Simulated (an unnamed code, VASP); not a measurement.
## Cross-check of TePtS between VASP and the unnamed code

Wanted: the spread between two codes on one cell, functional and k mesh. Of the first pair: The cell is taken from a series of runs on this material, whose earlier steps may have relaxed, scaled, displaced or heated it; both programs get it as it stands.

Calculated with the unnamed code; plane waves, with VASP 6.6.1 beside it; PBE.

### 1. Starting point

The cell holds 3 atoms: 1 Pt, 1 S and 1 Te. Its edges and angles: a = 3.650 Å, b = 3.650 Å, c = 20.000 Å, α = 90.0°, β = 90.0°, γ = 120.0°. Vacuum lies along c.

As a file:

```
Pt S Te
1.0
     3.65000    0.00000    0.00000
    -1.82500    3.16099    0.00000
     0.00000    0.00000   20.00000
Pt S Te
1 1 1
Cartesian
  0.0000 0.0000 10.0000
  0.0000 2.1073 11.5000
  1.8250 1.0537 8.4000
```

### 2. VASP: single point, PBE, pair 1

A single point takes one fixed geometry, so differences don't come from the geometry; what else differs is listed under the comparison.

Lines of VASP's logs that name or quote its potential files are left out.

The input, INCAR:

```
SYSTEM = TePtS
PREC = Accurate
ENCUT = 400
EDIFF = 1E-06
NELM = 120
ISMEAR = 0
SIGMA = 0.1
LREAL = .FALSE.
ALGO = Normal
GGA = PE
NBANDS = 17
LASPH = .TRUE.
LORBIT = 11
LWAVE = .FALSE.
LCHARG = .FALSE.
ISIF = 2
LDIPOL = .TRUE.
IDIPOL = 3
DIPOL = 0.5 0.5 0.498
LVHAR = .TRUE.
GGA_COMPAT = .FALSE.
EFERMI = MIDGAP
NELMDL = -8
KPAR = 2
```

The input, POSCAR:

```
TePtS
1.0
    3.6500000000      0.0000000000      0.0000000000
   -1.8250000000      3.1609900000      0.0000000000
    0.0000000000      0.0000000000     20.0000000000
Pt S Te
1 1 1
Direct
    0.0000000000      0.0000000000      0.5000000000
    0.3333333333      0.6666666667      0.5750000000
    0.6666666667      0.3333333333      0.4200000000
```

The input, KPOINTS:

```
Automatic mesh
0
Gamma
6 6 1
0 0 0
```

The projector-augmented-wave data sets are Pt, S and Te (PBE family, release 64).

Command:

```
> mpirun -np 2 vasp_std
```

Numbers of over 12 decimals in the logs are rounded to 6 here.

The log of the run:

```text
[banner, memory and clock lines left out]
running    2 mpi-ranks, on    1 nodes
 distrk:  each k-point on    1 cores,    2 groups
 distr:  one band on    1 cores,    1 groups

 POSCAR found type information on POSCAR PtS Te
 POSCAR found :  3 types and       3 ions
 LDA part: xc-table for (Slater+PW92), standard interpolation
 POSCAR, INCAR and KPOINTS ok, starting setup
 FFT: planning ... GRIDC
 FFT: planning ... GRID_SOFT
 FFT: planning ... GRID
 WAVECAR not read
 entering main loop
       N       E                     dE             d eps       ncg     rms          rms(c)
DAV:   1     0.146051068303E+03    0.14605E+03   -0.65539E+03   238   0.783E+02
DAV:   2    -0.747949404986E+00   -0.14680E+03   -0.14093E+03   335   0.156E+02
DAV:   3    -0.146663437798E+02   -0.13918E+02   -0.13280E+02   313   0.581E+01
DAV:   4    -0.149580959198E+02   -0.29175E+00   -0.29149E+00   305   0.981E+00
DAV:   5    -0.149637352055E+02   -0.56393E-02   -0.56391E-02   379   0.136E+00
DAV:   6    -0.149637640179E+02   -0.28812E-04   -0.28812E-04   329   0.863E-02
DAV:   7    -0.149637649235E+02   -0.90557E-06   -0.90560E-06   371   0.133E-02
DAV:   8    -0.149637649301E+02   -0.66702E-08   -0.66549E-08   258   0.116E-03    0.125E+01
DAV:   9    -0.143181647032E+02    0.64560E+00   -0.79510E+00   317   0.228E+01    0.910E+00
DAV:  10    -0.141790775529E+02    0.13909E+00   -0.15316E+01   307   0.129E+01    0.497E+00
DAV:  11    -0.139641439377E+02    0.21493E+00   -0.63052E+00   303   0.918E+00    0.225E+00
DAV:  12    -0.137982507688E+02    0.16589E+00   -0.93298E-01   295   0.520E+00    0.625E-01
DAV:  13    -0.138003211187E+02   -0.20703E-02   -0.54123E-02   283   0.145E+00    0.325E-01
DAV:  14    -0.138003595682E+02   -0.38450E-04   -0.19023E-03   360   0.274E-01    0.230E-01
[...]
DAV:  19    -0.138004878062E+02   -0.34931E-04   -0.85706E-06   254   0.154E-02    0.697E-03
DAV:  20    -0.138005224042E+02   -0.34598E-04   -0.32994E-06   222   0.769E-03    0.573E-03
DAV:  21    -0.138005436595E+02   -0.21255E-04   -0.31263E-06   238   0.674E-03    0.612E-03
DAV:  22    -0.138005499009E+02   -0.62414E-05   -0.40711E-07   250   0.414E-03    0.379E-03
DAV:  23    -0.138005539819E+02   -0.40810E-05   -0.22265E-07   212   0.237E-03    0.176E-03
DAV:  24    -0.138005556658E+02   -0.16839E-05   -0.10150E-07   233   0.112E-03    0.106E-03
DAV:  25    -0.138005570679E+02   -0.14021E-05   -0.89707E-08   232   0.112E-03    0.118E-03
DAV:  26    -0.138005576901E+02   -0.62220E-06   -0.44083E-08   249   0.726E-04
   1 F= -.13800558E+02 E0= -.13800547E+02  d E =-.206310E-04
```

From OUTCAR (step 2):

```text
ion  position               nearest neighbor table
   1  0.000  0.000  0.500-   2 2.59   2 2.59   2 2.59   3 2.65   3 2.65   3 2.65
   2  0.333  0.667  0.575-   1 2.59   1 2.59   1 2.59
   3  0.667  0.333  0.420-   1 2.65   1 2.65   1 2.65

  LATTYP: Found a hexagonal cell.
 ALAT       =     3.6500000000
 C/A-ratio  =     5.4794520548

 Subroutine GETGRP returns: Found  6 space group operations
 (whereof  6 operations were pure point group operations)

The static configuration has the point symmetry C_3v.

 Found      7 irreducible k-points:

   k-points           NKPTS =      7   k-points in BZ     NKDIM =      7   number of bands    NBANDS=     17

   dimension x,y,z NGX =    24 NGY =   24 NGZ =  140
   dimension x,y,z NGXF=    48 NGYF=   48 NGZF=  280

   ENCUT  =  400.0 eV  29.40 Ry    5.42 a.u.   5.95  5.95 32.61*2*pi/ulx,y,z

   NELECT =      22.0000    total number of electrons

 k-points in reciprocal lattice and weights: Automatic mesh
   0.00000000  0.00000000  0.00000000       0.028
   0.16666667  0.00000000  0.00000000       0.167
   0.33333333  0.00000000  0.00000000       0.167
   0.50000000  0.00000000  0.00000000       0.083
   0.16666667  0.16666667  0.00000000       0.167
   0.33333333  0.16666667  0.00000000       0.333
   0.33333333  0.33333333  0.00000000       0.056

 dipolmoment           0.000000      0.000000      0.104739 electrons x Angstroem

 average (electrostatic) potential at core
       1 -76.0726       2 -93.0471       3 -96.5539

 E-fermi :  -1.3837

 k-point     1 :       0.0000    0.0000    0.0000
  band No.  band energies     occupation
    ...
      7      -4.7490      2.00000
      8      -4.0821      2.00000
      9      -3.0254      2.00000
     10      -1.6230      1.99928
     11      -1.6230      1.99928
     12       0.8332      0.00000
     13       0.8332      0.00000
     14       1.8449      0.00000
     15       3.0435      0.00000
     16       3.6514      0.00000
    ...

 k-point     2 :       0.1667    0.0000    0.0000
  band No.  band energies     occupation
    ...
      7      -4.8257      2.00000
      8      -4.2906      2.00000
      9      -2.8411      2.00000
     10      -2.1636      2.00000
     11      -1.7261      2.00000
     12      -0.6045      0.00000
     13       0.4518      0.00000
     14       2.3845      0.00000
     15       3.6135      0.00000
     16       4.0711      0.00000
    ...

 k-point     3 :       0.3333    0.0000    0.0000
  band No.  band energies     occupation
    ...
      7      -4.5564      2.00000
      8      -4.5102      2.00000
      9      -3.6456      2.00000
     10      -2.8041      2.00000
     11      -2.3975      2.00000
     12      -0.5878      0.00000
     13       0.2050      0.00000
     14       2.3799      0.00000
     15       3.5491      0.00000
     16       4.2833      0.00000
    ...

  Total        0.0465856      0.0465856     -4.2900355     -0.0000000     -0.0000000      0.0000000
  in kB        0.3234571      0.3234565    -29.7869120     -0.0000000     -0.0000000      0.0000000
  external PRESSURE =      -9.7133328 kB  Pullay stress =       0.0000000 kB

  energy-cutoff  :      400.00
  volume of cell :      230.75
      direct lattice vectors                 reciprocal lattice vectors
     3.650000000  0.000000000  0.000000000     0.273972603  0.158178292  0.000000000
    -1.825000000  3.160990000  0.000000000     0.000000000  0.316356584  0.000000000
     0.000000000  0.000000000 20.000000000     0.000000000  0.000000000  0.050000000

 POSITION                                       TOTAL-FORCE (eV/Angst)
 -----------------------------------------------------------------------------------
      0.00000      0.00000     10.00000         0.000000     -0.000000      1.165818
     -0.00000      2.10733     11.50000        -0.000000      0.000000     -1.980492
      1.82500      1.05366      8.40000         0.000000      0.000000      0.814675
 -----------------------------------------------------------------------------------
    total drift:                               -0.000000      0.000018     -0.000067

  FREE ENERGIE OF THE ION-ELECTRON SYSTEM (eV)
  ---------------------------------------------------
  free  energy   TOTEN  =       -13.8005576901 eV

  energy  without entropy=      -13.8005370591  energy(sigma->0) =      -13.80054737

 vacuum level on the upper side and lower side of the slab         4.298         2.655

 total charge
# of ion       s       p       d       tot
------------------------------------------
    1        0.635   0.587   7.983   9.205
    2        1.371   2.197   0.000   3.568
    3        1.386   1.916   0.060   3.362
--------------------------------------------------
tot          3.392   4.699   8.043  16.135

[... 3 further parts left out ...]
```

The gap is read on the k-mesh alone, so it is an upper bound where the band edges lie off the mesh.

### 3. The unnamed code: single point, PBE, pair 1

The unnamed code runs on its PAW soft_1 files.

The same cell, functional, mesh and smearing now go to the unnamed code, which takes its cutoff from its data sets.

The input, input.yaml:

```yaml
crystal:
  lattice:
    - [3.65, 0.0, 0.0]
    - [-1.825, 3.16099, 0.0]
    - [0.0, 0.0, 20.0]
  atoms:
    - { symbol: Pt, position: [0.0, 0.0, 0.5] }
    - { symbol: S, position: [0.333333, 0.666667, 0.575] }
    - { symbol: Te, position: [0.666667, 0.333333, 0.42] }
  periodic: [true, true, false]
kpoints:
  mp_grid: { grid: [6, 6, 1] }
hamiltonian:
  xc: pbe
  pseudopotentials: { kind: paw, paw: { folder: soft_1 } }
scf:
  occupations: { method: gaussian, width: 0.1 }
output:
  forces: true
  stress: true
  eigenvalues: true
```

Command:

```
> dft run input.yaml --threads 4 --pin off --max-ram 16384MiB --backend cpu --events-out ev --progress --plain --runs-dir out
```

The log of the run:

```text
Warning: crystal.periodic: the lattice vector that does not repeat stood 0.000° off the slab's normal, 20.000 Å along it as the deck builds it. The run solves the slab on a vector along the normal, 30.000 Å long, with every atom where it was (on the deck's vector they left 16.90 Å outside them, and the widest stretch free of ions among them is 1.60 Å). A fractional position that the run reports is one of the run's ce [...]
Warning: the atoms were moved onto the symmetric positions of the space group found under crystal.symmetry.tolerance 1.0e-5 (fractional; no operation is sought that the atoms, as they stand in a round, miss by more than twice it, and no atom is moved by as much as it), and the run uses the moved positions. Before a round's move an operation carried an atom to 3.65e-6 Å from where it should land, the largest such dist [...]
crystal.periodic: the lattice vector that does not repeat stood 0.000° off the slab's normal, 20.000 Å along it as the deck builds it. The run solves the slab on a vector along the normal, 30.000 Å long, with every atom where it was (on the deck's vector they left 16.90 Å outside them, and the widest stretch free of ions among them is 1.60 Å). A fractional position that the run reports is one of the run's cell, which [...]
Engine: dft, aarch64-unknown-linux-gnu
Pseudopotentials: kind: paw
Pseudopotential: Pt, paw, valence charge 18, recommended cutoff 420 eV (normal), soft_1/Pt.paw
Pseudopotential: S, paw, valence charge 6, recommended cutoff 420 eV (normal), soft_1/S.paw
Pseudopotential: Te, paw, valence charge 16, recommended cutoff 420 eV (normal), soft_1/Te.paw
Functional definition: PBE
  parameter kappa = 0.804
  parameter beta = 0.066725
  exchange = pbe_x(kappa = kappa, mu = beta*pi^2/3)
  correlation = pbe_c(beta = beta)
Crystal: 3 atoms, lattice volume = 346.128 Å³
Basis set: ecut = 420 eV, 6665 PW (Γ), exchange–correlation on 50×50×432 points (8 copies of the dense FFT grid, shifted against one another)
Bands: 24, of which v1, the nominal top of the filled ones, is band 20 counted from 1 (19 counted from 0)
Symmetry: 6 space group operations
Space group: P3m1 (ITA 156), of the structure as read, at distance tolerance 7.0e-5 Å
k-points: 7 of 36 (time reversal used)
Non-local potential: Pt, projectors of the file, l = 0: 3, l = 1: 2, l = 2: 2, l = 3: 1
Non-local potential: S, projectors of the file, l = 0: 2, l = 1: 2, l = 2: 1
Non-local potential: Te, projectors of the file, l = 0: 2, l = 1: 2, l = 2: 2, l = 3: 1
PAW form: soft (Blöchl's): semilocal exchange-correlation on the pseudo side does not see the compensation charge
PAW one-centre angular grid: Pt, 590 points (default); XC on 64 Gauss nodes
PAW one-centre angular grid: S, 110 points (default); XC on 64 Gauss nodes
PAW one-centre angular grid: Te, 590 points (default); XC on 64 Gauss nodes
Initial density: superposition of atomic densities (neutral atoms: chi_scale 0, normalization atom)
Initial wavefunctions: pseudopotential atomic-orbital guess
Functional: x = pbe(κ = 0.804, μ = 0.219515), c = pbe(β = 0.066725)
SCF iter   1: F=—  HF=-20408.382696 eV  |F-HF|=—  |Δ(HF+E_count)|=         —  Δρ=3.36e-2  dr2=8.50e0  ethr=3.10e-3  ⟨swp⟩=13.4  Hψ=1288  notcnv=0
preconditioner: auto → Resta (q_TF=auto, 1.904 Å⁻¹)  ε∞=2.4  [insulator: Δε(μ)=1.379 eV  Ē_g=8.037 eV  σ=0.100 eV  W_gap=1.00  n_scr=18 (ndim 8)  ℏωp=9.4 eV  f_vac=0.763  D(μ)=0.00/eV (n_scr^D=0)  ε∞_Penn≈2.4  vacuum switching on, ρ_ref=4.7e-3 e/Å³]
SCF iter   2: F=—  HF=-20410.378224 eV  |F-HF|=—  |Δ(HF+E_count)|=    2.00e0  Δρ=4.12e-2  dr2=5.50e1  ethr=3.10e-3  ⟨swp⟩=5.7  Hψ=542  notcnv=0  recentre
SCF iter   3: F=—  HF=-20407.650207 eV  |F-HF|=—  |Δ(HF+E_count)|=    2.73e0  Δρ=1.81e-2  dr2=4.58e0  ethr=3.10e-3  ⟨swp⟩=6.6  Hψ=573  notcnv=0
SCF iter   4: F=—  HF=-20407.282543 eV  |F-HF|=—  |Δ(HF+E_count)|=   3.68e-1  Δρ=9.95e-3  dr2=2.68e-1  ethr=3.10e-3  ⟨swp⟩=3.7  Hψ=272  notcnv=0
SCF iter   5: F=—  HF=-20407.286708 eV  |F-HF|=—  |Δ(HF+E_count)|=   4.16e-3  Δρ=5.10e-3  dr2=5.01e-1  ethr=6.70e-4  ⟨swp⟩=3.9  Hψ=357  notcnv=0
SCF iter   6: F=—  HF=-20407.261169 eV  |F-HF|=—  |Δ(HF+E_count)|=   2.55e-2  Δρ=2.14e-3  dr2=7.84e-2  ethr=6.70e-4  ⟨swp⟩=1.3  Hψ=205  notcnv=0
SCF iter   7: F=—  HF=-20407.257339 eV  |F-HF|=—  |Δ(HF+E_count)|=   3.83e-3  Δρ=9.01e-4  dr2=2.05e-2  ethr=1.96e-4  ⟨swp⟩=1.9  Hψ=214  notcnv=0
SCF iter   8: F=—  HF=-20407.256300 eV  |F-HF|=—  |Δ(HF+E_count)|=   1.04e-3  Δρ=1.56e-4  dr2=3.09e-4  ethr=5.14e-5  ⟨swp⟩=1.9  Hψ=221  notcnv=0
SCF iter   9: F=—  HF=-20407.256505 eV  |F-HF|=—  |Δ(HF+E_count)|=   2.05e-4  Δρ=1.75e-4  dr2=3.11e-4  ethr=7.73e-7  ⟨swp⟩=3.6  Hψ=383  notcnv=0
SCF iter  10: F=—  HF=-20407.256472 eV  |F-HF|=—  |Δ(HF+E_count)|=   3.39e-5  Δρ=4.98e-5  dr2=4.78e-5  ethr=7.73e-7  ⟨swp⟩=2.1  Hψ=225  notcnv=0
SCF iter  11: F=—  HF=-20407.256594 eV  |F-HF|=—  |Δ(HF+E_count)|=   1.22e-4  Δρ=1.37e-5  dr2=8.32e-7  ethr=1.19e-7  ⟨swp⟩=2.4  Hψ=258  notcnv=0
SCF iter  12: F=—  HF=-20407.256594 eV  |F-HF|=—  |Δ(HF+E_count)|=   1.24e-8  Δρ=9.87e-6  dr2=4.62e-7  ethr=2.08e-9  ⟨swp⟩=3.3  Hψ=402  notcnv=0
SCF iter  13: F=-20407.256594 eV  HF=-20407.256594 eV  |F-HF|=7.39e-8  |Δ(HF+E_count)|=   7.59e-8  Δρ=4.28e-6  dr2=8.41e-8  ethr=2.50e-10  ⟨swp⟩=11.1  Hψ=1124  notcnv=0
SCF 1 converged in 13 iterations: F = -20407.256594 eV  dr2 = 8.41e-8
  greatest PAW one-centre occupation: 1.000 electrons in one spin orbital (limit 2), on the Pt atom at site 0 (counted from 0), in its partial waves of l = 0
SCF converged after 13 iterations
Free energy (F): -20407.256594 eV
Harris-Foulkes:  -20407.256594 eV  (|F-HF|=7.39e-8)
Internal energy: -20407.256574 eV  (E = F + TS)
E sigma→0 (E₀):  -20407.256584 eV
Entropy (-TS):   -0.000020 eV (-0.007 meV/atom)
Fermi energy:    -4.862814 eV
--- Per-component energies (eV) ---
  E_band       = -1197.219057
  E_kinetic    = 869.853854
  E_local      = -80604.522582  (includes V_loc(G=0)·N_el)
  E_nonlocal   = 303.444813
  E_hartree    = 39704.946968
  E_xc         = -441.445628
  E_vxc        = -452.960391  (∫ρ·V_xc dr)
  E_paw        = -14763.301133  (= ΣΔE_a)
  E_vpaw       = -722.906786  (= ΣTr[D̂ρ^β])
  E_aug_tail   = 0.001201  (compensation charges beyond the density's cutoff)
  E_ewald      = 34523.765934
  E_smearing   = -0.000020  (= −TS)
  E_closure    = 0.000000  (closes the sum)
  Σ components = -20407.256594   (vs F -20407.256594, Δ=0.00e0)
--- Forces (eV/Å), atoms counted from 1 ---
  atom   1  Pt     0.00000000     0.00000000     1.16990240
  atom   2  S     -0.00000000    -0.00000000    -1.95652247
  atom   3  Te     0.00000000    -0.00000000     0.78674347
  max |Σ_I F_I| component: 1.23e-4 eV/Å
--- 2D stress c σ (N/m, compression-positive) ---
        0.212649      -0.000000       0.000000
       -0.000000       0.212649       0.000000
        0.000000       0.000000       0.000000
  P = ½ c Tr σ = 0.2126 N/m
--- Band table (eV; the first three rows and the last of 7) ---
  k-point 0: bands = [... 16 lower, -7.5590, -6.5005, -5.1032, -5.1032, -2.6460 (-2.6460°), -2.6460 (-2.6460°), -1.6457, -0.5218]
  k-point 1: bands = [... 16 lower, -7.7666, -6.3206, -5.6416, -5.2058, -4.0812, -3.0260, -1.1058, 0.0209]
  k-point 2: bands = [... 16 lower, -7.9879, -7.1258, -6.2788, -5.8773, -4.0628, -3.2712, -1.0932, 0.0637]
  k-point 6: bands = [... 16 lower, -8.0180, -7.5952, -6.4985, -6.4247, -4.6225, -3.6926, -1.0772, 0.9345]
  ° read free of the cell's end (the report's vacuum.weakly_bound_levels)
```

Elapsed: 2.3 s, on 4 threads of Arm Neoverse V1, shared host; peak memory 0.56 GiB.

In the SCF lines HF is the Harris–Foulkes energy and dr2 the Hartree energy of the density residual, in eV; the loop may stop once dr2 is under the threshold and the program's other checks hold. Hψ counts applications of the Hamiltonian.

### 4. Comparison

Known differences besides the potentials themselves: the unnamed code cuts the interaction across the vacuum, VASP repeats the sheet with a dipole correction (LDIPOL); the data sets hold 40 valence electrons in the unnamed code (on its PAW soft_1 files) and 22 in VASP; the cutoff is 420 eV in the unnamed code and 400 eV in VASP. Total energies have different zeros and are not compared.

Both answers:

```
              quantity  unnamed  VASP  difference
gap on the k mesh (eV)   0.481  0.478      +0.002
```

Forces (eV/Å; atoms numbered as in POSCAR):

```
atom       unnamed x, y, z          VASP x, y, z
 Pt1   0.000, 0.000, 1.170   0.000, 0.000, 1.166
  S2  0.000, 0.000, -1.957  0.000, 0.000, -1.980
 Te3   0.000, 0.000, 0.787   0.000, 0.000, 0.815
```

The forces differ by 12 meV/Å r.m.s., which is 1.5 % of the r.m.s. force of 0.813 eV/Å (both taken over all components). A gap on the mesh is an upper bound, since the band edges may lie between its points; neither run holds spin-orbit coupling, which can move the band edges of a compound of Pt. Where the cell holds vacuum, a pressure given here is an average over it and none of the material.

### 5. The unnamed code: relaxation, PBE

The two programs are compared at the cell with which this relaxation starts, whose forces are those of its first step.

The structure compared here is the start of the unnamed-code relaxation; VASP solves that cell, so the two are compared at the walk's first step.

input.yaml, the sections that differ from step 3:

```yaml
crystal:
  lattice:
    - [3.8488052807, 0.0, 0.0]
    - [-1.9244026404, 3.3331631473, 0.0]
    - [0.0, 0.0, 30.0]
  atoms:
    - { symbol: Pt, position: [0.0, 0.0, 0.3349733151] }
    - { symbol: S, position: [0.3333333333, 0.6666666667, 0.3745583487] }
    - { symbol: Te, position: [0.6666666667, 0.3333333333, 0.2871350028] }
  periodic: [true, true, false]
kpoints:
  mp_grid: { grid: [9, 9, 1] }
scf:
  occupations: { method: gaussian, width: 0.02 }
relax:
  adjacent_minimum: "off"
  f_tol: 0.001
  max_steps: 60
# hamiltonian, output: as in step 3
```

The log of the run:

```text
[...]
--- Relaxed structure (5 steps of the walk, 4 accepted, 0 SCFs on fresh bases) ---
  F+E_penalty+E_count = -20407.64398290 eV   max|allowed force component| = 8.154e-4 eV/Å
  cell:  # Å, volume = 384.8609 Å³
    - [3.848805, 2.8867583360501105e-11, 0.0]
    - [-1.924403, 3.333163, 0.0]
    - [0.0, 0.0, 30.0]
  atoms:
    - { symbol: Pt, position: [0, 0, 0.334861] }
    - { symbol: S, position: [0.333333, 0.666667, 0.373895] }
    - { symbol: Te, position: [0.666667, 0.333333, 0.287910] }
[key lines of the parts left out:]
SCF converged after 6 iterations
Free energy (F): -20407.643983 eV
Fermi energy:    -5.064812 eV
P = ½ c Tr σ = -0.7938 N/m
```

It took 18 s on 4 threads of Arm Neoverse V1, shared host; peak memory 0.69 GiB.

[end of part 1 of 2]

[Lines on the potential files, build, host, timing and source positions are cut from VASP's logs without a mark.]

[Logs are printed without paths, hosts, clocks, repeated set-up lines and the standing remarks that a program may print on its own settings, such as how far it seeks lower states.]

[Hosts, paths, dates, database ids (printed as entryN), source tags and the programs' standing remarks are cut or masked in the printed files.]

[VASP runs that did not converge can be left out without a line of their own.]
